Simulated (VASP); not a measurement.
Given:

```yaml
crystal:
  lattice:
    - [1.58833, -2.72520, 0.00000]
    - [1.58833, 2.72520, 0.00000]
    - [0.00000, 0.00000, 4.88208]
  atoms:
    - { symbol: Al, position: [0.66667, 0.33333, 0.50000] }
    - { symbol: Al, position: [0.33333, 0.66667, 0.00000] }
    - { symbol: N, position: [0.66667, 0.33333, 0.88200] }
    - { symbol: N, position: [0.35713, 0.69046, 0.38200] }
```

All values below come from PBE GGA, VASP's PBE PAW potentials (set 64) (plane waves; VASP 6.6.1). Settings: 520 eV cut-off, 7×7×4 Γ-centred mesh, Gaussian smearing of 0.050 eV, potentials Al N.

### Question
Give the stress tensor in GPa (positive for a compressed cell).

### Answer

```
-4.56   2.61   1.27
 2.61  -1.81   0.26
 1.27   0.26  10.95
```
The pressure is its mean diagonal, 1.53 GPa.

The compound is AlN in the wurtzite structure. The cell was not relaxed at this level, atoms are displaced from their ideal sites.
